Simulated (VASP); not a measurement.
**How biaxial strain in the (110) plane changes Ge**

Strain engineering needs slopes: what does biaxial strain in the (110) plane do to the lattice and the band edges of Ge?

Main program and level: VASP 6.6.1; PBEsol; plane waves and PAW (Ge_d), in the first sound run; inputs show where later runs differ.

## Step 1: The structure

It takes space group Fd-3m (No. 227, cubic). Conventional cell: a = 5.658 Å, b = 5.658 Å, c = 5.658 Å, α = 90.00°, β = 90.00°, γ = 90.00°. Nearest to Ge lie 4 Ge at 2.45 Å.

## Step 2: Relax the crystal, PBEsol

The series starts from the cell that this level prefers, so that zero strain is near zero stress.

Level: PBEsol; plane waves and PAW (Ge_d).

INCAR

```
SYSTEM = Ge
PREC = Accurate
ENCUT = 470
EDIFF = 1E-07
NELM = 120
ISMEAR = 0
SIGMA = 0.02
LREAL = .FALSE.
ALGO = Normal
GGA = PS
NBANDS = 20
LORBIT = 11
LWAVE = .FALSE.
LCHARG = .FALSE.
KPAR = 8
IBRION = 2
NSW = 40
ISIF = 3
EDIFFG = -0.005
POTIM = 0.4
```

POSCAR

```
Ge
1.0
    0.0000000000      2.8290000000      2.8290000000
    2.8290000000      0.0000000000      2.8290000000
    2.8290000000      2.8290000000      0.0000000000
Ge
2
Direct
    0.0000000000      0.0000000000      0.0000000000
    0.2500000000      0.2500000000      0.2500000000
```

KPOINTS

```
Automatic mesh
0
Gamma
9 9 9
0 0 0
```

PAW data sets: Ge_d (PBE family, release 64).

The run is started by

```sh
mpirun -np 8 vasp_std
```

The log of the run:

```text
[banner, memory and clock lines left out]
running    8 mpi-ranks, on    1 nodes
[...]
|                                                                             |
|           W    W    AA    RRRRR   N    N  II  N    N   GGGG   !!!           |
|           W    W   A  A   R    R  NN   N  II  NN   N  G    G  !!!           |
|           W    W  A    A  R    R  N N  N  II  N N  N  G       !!!           |
|           W WW W  AAAAAA  RRRRR   N  N N  II  N  N N  G  GGG   !            |
|           WW  WW  A    A  R   R   N   NN  II  N   NN  G    G                |
|           W    W  A    A  R    R  N    N  II  N    N   GGGG   !!!           |
|                                                                             |
|     For optimal performance we recommend to set                             |
|       NCORE = 2 up to number-of-cores-per-socket                            |
|     NCORE specifies how many cores store one orbital (NPAR=cpu/NCORE).      |
|     This setting can greatly improve the performance of VASP for DFT.       |
[...]
DAV:  12    -0.987085738967E+01    0.19167E-06   -0.11334E-06  1808   0.194E-02    0.274E-04
DAV:  13    -0.987085733722E+01    0.52444E-07   -0.25786E-08   964   0.229E-03
   1 F= -.98708573E+01 E0= -.98708328E+01  d E =-.987086E+01
[...]
N       E                     dE             d eps       ncg     rms          rms(c)
DAV:   1    -0.987869348882E+01   -0.78361E-02   -0.10205E-01  1916   0.622E+00    0.512E-01
DAV:   2    -0.987302237817E+01    0.56711E-02   -0.73471E-03  1828   0.168E+00    0.254E-01
DAV:   3    -0.987122332516E+01    0.17991E-02   -0.28295E-03  1868   0.910E-01    0.599E-02
DAV:   4    -0.987108842478E+01    0.13490E-03   -0.33981E-04  1816   0.355E-01    0.127E-02
DAV:   5    -0.987108629739E+01    0.21274E-05   -0.22814E-05  1636   0.892E-02    0.912E-03
DAV:   6    -0.987108576893E+01    0.52846E-06   -0.13488E-06  1800   0.205E-02    0.537E-04
DAV:   7    -0.987108569644E+01    0.72493E-07   -0.69943E-08   948   0.449E-03
   2 F= -.98710857E+01 E0= -.98710645E+01  d E =-.228359E-03
 trial-energy change:   -0.000228  1 .order   -0.000230   -0.000426   -0.000033
 step:   1.0876(harm=  1.0852)  dis= 0.00000  next Energy=    -9.871087 (dE=-0.230E-03)
 reached required accuracy - stopping structural energy minimisation
```

The job ended after 6.2 s (8 MPI ranks of Intel Xeon 6975P-C (Granite Rapids), shared host; peak memory 1.4 GiB; 40 s of CPU time).

The logs omit lines about the potential files and the build; timing stands in the text.

OUTCAR, selected parts (step 2):

```text
  Total        0.0067406      0.0067406      0.0067406      0.0000000      0.0000000      0.0000000
  in kB        0.2373146      0.2373146      0.2373146      0.0000000      0.0000000      0.0000000
  external PRESSURE =       0.2373146 kB  Pullay stress =       0.0000000 kB

 POSITION                                       TOTAL-FORCE (eV/Angst)
 -----------------------------------------------------------------------------------
      2.83369      2.83369      0.00000        -0.000000     -0.000000     -0.000000
      1.41684      1.41684      1.41684         0.000000      0.000000      0.000000
 -----------------------------------------------------------------------------------
    total drift:                                0.000000      0.000000      0.000000

  FREE ENERGIE OF THE ION-ELECTRON SYSTEM (eV)
  ---------------------------------------------------
  free  energy   TOTEN  =        -9.8710856964 eV

  energy  without entropy=       -9.8710433673  energy(sigma->0) =       -9.87106453

 reached required accuracy - stopping structural energy minimisation

[... 3 further parts left out ...]
[key lines of the parts left out:]
E-fermi :   4.8163
```

This run gave:

* energy(sigma→0) of the program: -9.8711 eV
* stress, compression positive: 0.02 along [110], 0.02 across it (mean), GPa
* volume: 45.508 Å³
* ionic steps: 2

## Step 3: Strain along the normal, PBEsol

One member in full: the plane is strained by 0.5 %, and the strain along the normal is moved by secant steps until the normal stress is under 0.012 GPa or five steps are spent; the atoms relax at each step.

This step took 5 runs, each at a new trial strain with the atoms of the one before; the last is shown.

Level: PBEsol; plane waves and PAW (Ge_d).

Edit INCAR of step 2 so:

```diff
@@ -14,7 +14,7 @@
 LCHARG = .FALSE.
-KPAR = 8
-IBRION = 2
-NSW = 40
-ISIF = 3
-EDIFFG = -0.005
-POTIM = 0.4
+KPAR = 2
+IBRION = 1
+NSW = 25
+ISIF = 2
+EDIFFG = -0.004
+POTIM = 0.3
```

POSCAR

```
Ge
1.0
   -0.0108228430      2.8370309210      2.8478537640
    2.8370309210     -0.0108228430      2.8478537640
    2.8262080770      2.8262080770      0.0000000000
Ge
2
Direct
    0.9994108447      0.9994108447      0.0005891553
    0.2505891553      0.2505891553      0.2494108447
```

KPOINTS is that of step 2.

The run is started by

```sh
mpirun -np 2 vasp_std
```

The log of the run:

```text
[banner, memory and clock lines left out]
running    2 mpi-ranks, on    1 nodes
[...]
[... a notice as in an earlier step ...]

 LDA part: xc-table for (Slater+PW92), standard interpolation
 POSCAR, INCAR and KPOINTS ok, starting setup
[...]
entering main loop
       N       E                     dE             d eps       ncg     rms          rms(c)
DAV:   1     0.177337734816E+03    0.17734E+03   -0.14107E+04  5344   0.359E+03
DAV:   2     0.149038939069E+02   -0.16243E+03   -0.15822E+03  5024   0.583E+02
DAV:   3    -0.924020618452E+01   -0.24144E+02   -0.23966E+02  5668   0.141E+02
DAV:   4    -0.100016623489E+02   -0.76146E+00   -0.76101E+00  5632   0.296E+01
[...]
DAV:  11    -0.987077880927E+01   -0.95546E-06   -0.70667E-06  6784   0.430E-02    0.201E-03
DAV:  12    -0.987077858628E+01    0.22298E-06   -0.11872E-06  6516   0.199E-02    0.304E-04
DAV:  13    -0.987077854604E+01    0.40249E-07   -0.24838E-08  3520   0.218E-03
   1 F= -.98707785E+01 E0= -.98707774E+01  d E =-.987078E+01
 BRION: g(F)=  0.586E-07 g(S)=  0.000E+00
 reached required accuracy - stopping structural energy minimisation
```

Wall time 21 s (2 MPI ranks); peak memory 0.39 GiB; 40 s of CPU time.

Parts of OUTCAR (step 3):

```text
  Total       -0.1256766     -0.1256766     -0.1960610      0.1184331     -0.0000000     -0.0000000
  in kB       -4.3923346     -4.3923346     -6.8522366      4.1391786     -0.0000000     -0.0000000
  external PRESSURE =      -5.2123019 kB  Pullay stress =       0.0000000 kB

 POSITION                                       TOTAL-FORCE (eV/Angst)
 -----------------------------------------------------------------------------------
      2.82621      2.82621      5.69235         0.000000      0.000000      0.001006
      1.41310      1.41310      1.42728        -0.000000     -0.000000     -0.001006
 -----------------------------------------------------------------------------------
    total drift:                               -0.000000     -0.000000     -0.000000

  FREE ENERGIE OF THE ION-ELECTRON SYSTEM (eV)
  ---------------------------------------------------
  free  energy   TOTEN  =        -9.8707785460 eV

  energy  without entropy=       -9.8707763303  energy(sigma->0) =       -9.87077744

[... 1 part as in an earlier step ...]

[... 3 further parts left out ...]
[key lines of the parts left out:]
E-fermi :   4.7535
```

This run gave:

```
energy(sigma→0) of the program : -9.8708 eV
stress, compression positive   : -0.03 along [110], -0.77 across it (mean), GPa
ionic steps                    : 1
```

## Step 4: Band edges, TB-mBJ with spin-orbit coupling

Short lines in KPOINTS_OPT sample the zone centre along and across the normal of the plane, for masses, and the other valleys.

Level: TB-mBJ, spin-orbit coupling; plane waves and PAW (Ge_d).

TB-mBJ has no energy functional, so the total energy, stress and pressure in this output mean nothing.

INCAR

```
SYSTEM = Ge
PREC = Accurate
ENCUT = 470
EDIFF = 1E-06
NELM = 150
ISMEAR = 0
SIGMA = 0.02
LREAL = .FALSE.
ALGO = Normal
METAGGA = MBJ
LASPH = .TRUE.
LNONCOLLINEAR = .TRUE.
MAGMOM = 0 0 0 0 0 0
NBANDS = 38
GGA_COMPAT = .FALSE.
LSORBIT = .TRUE.
LWAVE = .FALSE.
LCHARG = .FALSE.
KPAR = 2
```

POSCAR is that of step 3.

KPOINTS

```
Automatic mesh
0
Gamma
7 7 7
0 0 0
```

KPOINTS_OPT

```
Line mode
6
Line-mode
Reciprocal
  0.00000000   0.00000000   0.00000000
  0.01590301   0.01590301   0.03180602

  0.00000000   0.00000000   0.00000000
 -0.01602481   0.01602481  -0.00000000

  0.31000000   0.31000000   0.00000000
  0.50000000   0.50000000   0.00000000

  0.00000000   0.31000000   0.31000000
  0.00000000   0.50000000   0.50000000

  0.45000000   0.45000000   0.45000000
  0.50000000   0.50000000   0.50000000

  0.45000000   0.00000000   0.00000000
  0.50000000   0.00000000   0.00000000

  0.42500000   0.42500000   0.00000000
  0.42491387   0.44757637   0.02249025

  0.50000000   0.50000000   0.50000000
  0.48397519   0.51602481   0.50000000
```

The run is started by

```sh
mpirun -np 2 vasp_ncl
```

The log of the run:

```text
[banner, memory and clock lines left out]
running    2 mpi-ranks, on    1 nodes
[...]
[... a notice as in an earlier step ...]

 LDA part: xc-table for (None), standard interpolation
 POSCAR, INCAR and KPOINTS ok, starting setup
[...]
entering main loop
       N       E                     dE             d eps       ncg     rms          rms(c)
DAV:   1     0.475677299252E+03    0.47568E+03   -0.12754E+04  5858   0.375E+03
DAV:   2     0.262686262745E+03   -0.21299E+03   -0.20539E+03  4864   0.809E+02
DAV:   3     0.221333565875E+03   -0.41353E+02   -0.40874E+02  5348   0.197E+02
DAV:   4     0.219030004522E+03   -0.23036E+01   -0.22973E+01  5738   0.549E+01
[...]
DAV:  28     0.219580435394E+03   -0.18820E-05   -0.62115E-11  2432   0.152E-04    0.114E-05
DAV:  29     0.219580441395E+03    0.60019E-05   -0.14740E-11  2432   0.410E-05    0.627E-06
DAV:  30     0.219580441374E+03   -0.21149E-07   -0.42069E-12  2432   0.261E-05
   1 F= 0.21958044E+03 E0= 0.21958044E+03  d E =-.130802E-33  mag=    -0.0000     0.0000    -0.0000
 Start KPOINTS_OPT (optional k-point list driver)
k-point batch [1-48\48]
       N       E                     dE             ncg
DAV:   1    -0.679216300489E+04   -0.34809E+05     4466
DAV:   2    -0.170622089464E+05   -0.10270E+05     3648
DAV:   3    -0.190354013392E+05   -0.19732E+04     3984
DAV:   4    -0.191457409742E+05   -0.11034E+03     4190
[...]
DAV:   8    -0.191486156847E+05   -0.18923E-03     4608
DAV:   9    -0.191486156955E+05   -0.10805E-04     3182
DAV:  10    -0.191486156960E+05   -0.53742E-06     2536
```

It took 3.6 min on 2 MPI ranks; peak memory 0.84 GiB; 7.2 min of CPU time.

OUTCAR, selected parts (step 4):

```text
  LATTYP: Found a body centered orthorhombic cell.
 ALAT       =     3.9968617926
 B/A-ratio  =     1.0076589148
 C/A-ratio  =     1.4250449036

 Subroutine GETGRP returns: Found  8 space group operations
 (whereof  4 operations were pure point group operations)

The static configuration has the point symmetry C_2v.
 The point group associated with its full space group is D_2h.

 Found     64 irreducible k-points:

   k-points           NKPTS =     64   k-points in BZ     NKDIM =     64   number of bands    NBANDS=     38

   dimension x,y,z NGX =    28 NGY =   28 NGZ =   28
   dimension x,y,z NGXF=    56 NGYF=   56 NGZF=   56

   ENCUT  =  470.0 eV  34.54 Ry    5.88 a.u.   7.11  7.11  7.07*2*pi/ulx,y,z

   NELECT =      28.0000    total number of electrons

 E-fermi :   5.1811

 k-point     1 :       0.0000    0.0000    0.0000
  band No.  band energies     occupation
    ...
     24       4.7095      1.00000
     25       4.9612      1.00000
     26       4.9612      1.00000
     27       5.0165      1.00000
     28       5.0165      1.00000
     29       5.5468      0.00000
     30       5.5468      0.00000
     31       7.5794      0.00000
     32       7.5794      0.00000
     33       7.7669      0.00000
    ...

 k-point     2 :       0.1429    0.0000    0.0000
  band No.  band energies     occupation
    ...
     24       2.3971      1.00000
     25       4.4326      1.00000
     26       4.4326      1.00000
     27       4.6233      1.00000
     28       4.6233      1.00000
     29       6.3987      0.00000
     30       6.3987      0.00000
     31       8.1860      0.00000
     32       8.1860      0.00000
     33       8.3243      0.00000
    ...

  Total     -210.5150473   -210.5150473   -210.6538431      0.1426223     -0.0000000     -0.0000000
  in kB    -7357.3976286  -7357.3976286  -7362.2484735      4.9845781     -0.0000013     -0.0000013
  external PRESSURE =   -7359.0145769 kB  Pullay stress =       0.0000000 kB

 POSITION                                       TOTAL-FORCE (eV/Angst)
 -----------------------------------------------------------------------------------
      2.82621      2.82621      5.69235         0.000000      0.000000      0.108502
      1.41310      1.41310      1.42728        -0.000000     -0.000000     -0.108502
 -----------------------------------------------------------------------------------
    total drift:                               -0.000000      0.000000     -0.000000

  FREE ENERGIE OF THE ION-ELECTRON SYSTEM (eV)
  ---------------------------------------------------
  free  energy   TOTEN  =       219.5804413742 eV

  energy  without entropy=      219.5804413742  energy(sigma->0) =      219.58044137

 Spin-Orbit-Coupling matrix elements
 Ion:    1  E_soc:     -0.0169538
 Ion:    2  E_soc:     -0.0169538

[... 1 part as in an earlier step ...]

[... 7 further parts left out ...]
```

## Step 5: Band edges, r2SCAN with spin-orbit coupling

Short lines in KPOINTS_OPT sample the zone centre along and across the normal of the plane, for masses, and the other valleys.

Level: r2SCAN, spin-orbit coupling; plane waves and PAW (Ge_d).

Edit INCAR of step 4 so:

```diff
@@ -4,3 +4,3 @@
 EDIFF = 1E-06
-NELM = 150
+NELM = 100
 ISMEAR = 0
@@ -9,3 +9,3 @@
 ALGO = Normal
-METAGGA = MBJ
+METAGGA = R2SCAN
 LASPH = .TRUE.
```

POSCAR is that of step 4.

KPOINTS is that of step 4.

KPOINTS_OPT is that of step 4.

The run is started by

```sh
mpirun -np 2 vasp_ncl
```

The log of the run:

```text
[... set-up lines as in an earlier step ...]
 entering main loop
       N       E                     dE             d eps       ncg     rms          rms(c)
DAV:   1     0.240209580165E+03    0.24021E+03   -0.13315E+04  5880   0.394E+03
DAV:   2     0.161980115941E+02   -0.22401E+03   -0.21598E+03  4872   0.854E+02
DAV:   3    -0.278121186431E+02   -0.44010E+02   -0.43471E+02  5368   0.205E+02
DAV:   4    -0.303829347230E+02   -0.25708E+01   -0.25647E+01  5640   0.584E+01
[...]
DAV:  13    -0.277398987918E+02   -0.25450E-05   -0.84338E-06  5116   0.446E-02    0.234E-03
DAV:  14    -0.277399016397E+02   -0.28480E-05   -0.39494E-07  3292   0.101E-02    0.255E-03
DAV:  15    -0.277399015341E+02    0.10565E-06   -0.15213E-06  3602   0.279E-02
   1 F= -.27739902E+02 E0= -.27739902E+02  d E =-.112030E-10  mag=     0.0000    -0.0000    -0.0000
 Start KPOINTS_OPT (optional k-point list driver)
k-point batch [1-48\48]
       N       E                     dE             ncg
DAV:   1    -0.715809134762E+04   -0.35175E+05     4402
DAV:   2    -0.177493266786E+05   -0.10591E+05     3648
DAV:   3    -0.198191002230E+05   -0.20698E+04     4030
DAV:   4    -0.199372566653E+05   -0.11816E+03     4152
[...]
DAV:   8    -0.199397505392E+05   -0.15456E-03     4534
DAV:   9    -0.199397505454E+05   -0.62367E-05     3176
DAV:  10    -0.199397505458E+05   -0.36135E-06     2408
```

It took 7.1 min on 2 MPI ranks; peak memory 0.81 GiB.

OUTCAR, selected parts (step 5):

```text
  Total       -0.0856645     -0.0856645     -0.1760026      0.1326330     -0.0000000     -0.0000000
  in kB       -2.9939317     -2.9939317     -6.1512049      4.6354569     -0.0000000     -0.0000000
  external PRESSURE =      -4.0463561 kB  Pullay stress =       0.0000000 kB

 POSITION                                       TOTAL-FORCE (eV/Angst)
 -----------------------------------------------------------------------------------
      2.82621      2.82621      5.69235         0.000000      0.000000      0.016923
      1.41310      1.41310      1.42728        -0.000000     -0.000000     -0.016923
 -----------------------------------------------------------------------------------
    total drift:                               -0.000000      0.000000     -0.000000

  FREE ENERGIE OF THE ION-ELECTRON SYSTEM (eV)
  ---------------------------------------------------
  free  energy   TOTEN  =       -27.7399015341 eV

  energy  without entropy=      -27.7399015341  energy(sigma->0) =      -27.73990153

[... 2 parts as in an earlier step ...]

[... 1 further part left out ...]
[key lines of the parts left out:]
E-fermi :   4.8850
```

Numbers from this step:

```
energy(sigma→0) of the program : -27.7399 eV
stress, compression positive   : 0.16 along [110], -0.69 across it (mean), GPa
```

The run ends at a pressure of -0.40 GPa, with forces up to 0.017 eV/Å.

(Continued in part 2 of 2.)

[Lines on the potential files, build, host, timing and source positions are cut from VASP's logs without a mark.]

[Logs are printed without paths, hosts, clocks, repeated set-up lines and the standing remarks that a program may print on its own settings, such as how far it seeks lower states.]

[Hosts, paths, dates, database ids (printed as entryN), source tags and the programs' standing remarks are cut or masked in the printed files.]

[In band tables of VASP the shares of atoms and orbitals are scaled to a sum of 1 inside the atoms' spheres.]
